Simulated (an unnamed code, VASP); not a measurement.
# ZrSi: VASP beside the unnamed code, part 3 of 3

Aim: how closely do two programs agree when they are given the same cell, functional and k mesh? The cell is generated by rule, not measured, and may not be a known phase. The cell is taken from a series of runs on this material, whose earlier steps may have relaxed, scaled, displaced or heated it; both programs get it as it stands.

VASP 6.6.1 and the unnamed code.

So far: VASP: relaxation of cell and atoms, PBEsol, pair 1; the unnamed code: relaxation of cell and atoms, PBEsol, pair 1; Comparison; the unnamed code: relaxation of cell and atoms, PBEsol, pair 2; VASP: relaxation of cell and atoms, PBEsol, pair 2; Differences.

### 8. VASP: zone-centre phonons, PBEsol

Level of this step: PBEsol; plane waves and PAW (Zr_sv, Si); invented cell (VASP).

Second derivatives magnify differences that forces hide, and they need a tight electronic threshold. This pair takes another cell of the material, with 2 atoms against 4 for the pair before.

File INCAR:

```
SYSTEM = ZrSi
PREC = Accurate
ENCUT = 500
EDIFF = 1E-08
NELM = 120
ISMEAR = 1
SIGMA = 0.15
LREAL = .FALSE.
ALGO = Normal
GGA = PS
NBANDS = 14
LASPH = .TRUE.
LORBIT = 11
LWAVE = .FALSE.
LCHARG = .FALSE.
ISIF = 2
IBRION = 8
GGA_COMPAT = .FALSE.
KPAR = 2
```

File POSCAR:

```
ZrSi
1.0
    0.0000000000      2.6705684647      2.6705684647
    2.6705684647      0.0000000000      2.6705684647
    2.6705684647      2.6705684647      0.0000000000
Zr Si
1 1
Direct
    0.0000000000      0.0000000000      0.0000000000
    0.5000000000      0.5000000000      0.5000000000
```

File KPOINTS:

```
Automatic mesh
0
Gamma
12 12 12
0 0 0
```

Potentials, in the order of the species: Zr_sv and Si (PBE family, release 64).

On the command line:

```bash
$ mpirun -np 2 vasp_std
```

Numbers of over 12 decimals in the logs are rounded to 6 here.

The log of the run:

```text
[banner, memory and clock lines left out]
running    2 mpi-ranks, on    1 nodes
[...]
[... a notice as in an earlier step ...]

 LDA part: xc-table for (Slater+PW92), standard interpolation
 POSCAR, INCAR and KPOINTS ok, starting setup
[...]
entering main loop
       N       E                     dE             d eps       ncg     rms          rms(c)
DAV:   1     0.933388914825E+02    0.93339E+02   -0.79368E+03  2016   0.106E+03
DAV:   2    -0.131641535573E+02   -0.10650E+03   -0.10119E+03  2508   0.269E+02
DAV:   3    -0.173336268627E+02   -0.41695E+01   -0.41117E+01  3366   0.437E+01
DAV:   4    -0.174158945404E+02   -0.82268E-01   -0.82238E-01  2362   0.579E+00
[...]
DAV:  12    -0.163184005034E+02    0.66612E-06   -0.47266E-07  2620   0.774E-03    0.197E-03
DAV:  13    -0.163184004789E+02    0.24472E-07   -0.95036E-08  2424   0.279E-03    0.548E-04
DAV:  14    -0.163184004758E+02    0.31462E-08   -0.39099E-09  1236   0.548E-04
   1 F= -.16318400E+02 E0= -.16318263E+02  d E =-.411721E-03
[...]
RMM:  28    -0.667160060124E+00    0.69145E-09   -0.13899E-07  5197   0.211E-04    0.402E-05
RMM:  29    -0.667160071022E+00   -0.10898E-07   -0.15858E-07  5269   0.189E-04    0.432E-05
RMM:  30    -0.667160203654E+00   -0.13263E-06   -0.12128E-07 11277   0.174E-04    0.418E-05
 first order change of Fermi-energy   0.28316E-03
 force on displaced ion       1 direction 1 : -10.442   0.000   0.000
 Linear response progress:
  Degree of freedom:   2/  2
       N       E                     dE             d eps       ncg     rms          rms(c)
RMM:   1    -0.211174503673E-01   -0.21117E-01   -0.16584E-02 10908   0.838E-01
RMM:   2    -0.179256090781E-01    0.31918E-02   -0.14777E-03  8813   0.215E-01    0.629E-02
RMM:   3    -0.181494273993E-01   -0.22382E-03   -0.32357E-04  8756   0.818E-02    0.318E-02
RMM:   4    -0.184330184978E-01   -0.28359E-03   -0.13094E-04  9035   0.492E-02    0.875E-03
[...]
RMM:  11    -0.184708928048E-01    0.10258E-06    0.34293E-07  9860   0.231E-04    0.136E-05
RMM:  12    -0.184708418511E-01    0.50954E-07   -0.18482E-07 10764   0.111E-04    0.430E-06
RMM:  13    -0.184708414448E-01    0.40632E-09   -0.41941E-08 10617   0.549E-05    0.141E-06
 first order change of Fermi-energy   0.16908E-03
 force on displaced ion       2 direction 1 : -10.435   0.000   0.000
 Linear response finished
```

OUTCAR, selected parts (step 8):

```text
  Total        0.0423451      0.0423451      0.0423451      0.0000000      0.0000000      0.0000000
  in kB        1.7810336      1.7810336      1.7810336      0.0000000      0.0000000      0.0000000
  external PRESSURE =       1.7810336 kB  Pullay stress =       0.0000000 kB

 POSITION                                       TOTAL-FORCE (eV/Angst)
 -----------------------------------------------------------------------------------
      0.00000      0.00000      0.00000        -0.000000     -0.000000     -0.000000
      2.67057      2.67057      2.67057         0.000000      0.000000      0.000000
 -----------------------------------------------------------------------------------
    total drift:                               -0.000000      0.000000      0.000000

[... 2 further parts left out ...]
```

### 9. The unnamed code: zone-centre phonons, PBEsol

The same cell, functional, mesh and smearing now go to the unnamed code, which takes its cutoff from its data sets.

The cell is taken from a series of runs on this material, whose earlier steps may have relaxed, scaled, displaced or heated it; both programs get it as it stands.

File input.yaml:

```yaml
crystal:
  lattice:
    - [0.0, 2.6705684647, 2.6705684647]
    - [2.6705684647, 0.0, 2.6705684647]
    - [2.6705684647, 2.6705684647, 0.0]
  atoms:
    - { symbol: Zr, position: [0.0, 0.0, 0.0] }
    - { symbol: Si, position: [0.5, 0.5, 0.5] }
kpoints:
  mp_grid: { grid: [12, 12, 12] }
hamiltonian:
  xc: pbesol
scf:
  occupations: { method: methfessel_paxton, width: 0.15 }
output:
  eigenvalues: true
phonons:
  method: dfpt
```

On the command line:

```bash
$ dft run input.yaml --threads 4 --pin off --max-ram 7168MiB --backend cpu --events-out ev --progress --plain --runs-dir out
```

The log of the run:

```text
[...]
Crystal: 2 atoms, lattice volume = 38.093 Å³
Basis set: ecut = 420 eV, 725 PW (Γ), exchange–correlation on 54×54×54 points (8 copies of the dense FFT grid, shifted against one another)
Bands: 12, of which v1, the nominal top of the filled ones, is band 8 counted from 1 (7 counted from 0)
Symmetry: 48 space group operations
k-points: 163 of 1728 (irreducible under 8 space group operations, time reversal used)
[...]
k mesh reduced under 8 symmetry operations, with k and −k counted as one. Each operation leaves every solved perturbation unchanged. A smaller set is not used because it would not reduce the number of displacements times k-points to solve
  ASR residual: 1.604e-5 → 0.000e0 eV/Å²; symmetrization residual: 3.506e-7 eV/Å²
  ASR residual per site (eV/Å²): 1.60e-5 1.11e-5
  Γ frequencies (cm⁻¹): 0.00 0.00 0.00 362.51 362.51 362.51
  non-analytic LO–TO correction: not included (Born effective charges unavailable; polar crystals: no LO–TO splitting at Γ)
[key lines of the parts left out:]
SCF converged after 8 iterations
Free energy (F): -4751.621969 eV
Fermi energy:    11.924830 eV
```

The job ended after 3.7 s (4 threads of AMD EPYC 9R14 (Zen 4), shared host; peak memory 0.63 GiB).

### 10. Differences

Compared:

```csv
quantity,unnamed code,VASP,difference
optical mode 1 to 3 (cm⁻¹),362.5,363.5,-0.28 %
```

Modes are paired by rising frequency, not by their patterns, so a pair may set unlike modes beside each other; they are those without the splitting of longitudinal modes.

### 11. Summary of results

| Quantity | Value |
| --- | --- |
| difference in volume (relaxation of cell and atoms, PBEsol, pair 1) | -0.13 % |
| difference in volume (relaxation of cell and atoms, PBEsol, pair 2) | -0.18 % |
| r.m.s. difference of the optical zone-centre modes, each program's sorted by frequency (zone-centre phonons, PBEsol) | 1.0 cm⁻¹ |

What this shows: The difference in volume is -0.18 % (relaxation of cell and atoms, PBEsol, pair 2), within the 1.2 % picked in this series as the mark of a large difference, as far as the stopping tolerances let one tell. How closely two codes agree says nothing of how well the functional describes the real material.

[Lines on the potential files, build, host, timing and source positions are cut from VASP's logs without a mark.]

[Logs are printed without paths, hosts, clocks, repeated set-up lines and the standing remarks that a program may print on its own settings, such as how far it seeks lower states.]

[Hosts, paths, dates, database ids (printed as entryN), source tags and the programs' standing remarks are cut or masked in the printed files.]

[VASP runs that did not converge can be left out without a line of their own.]
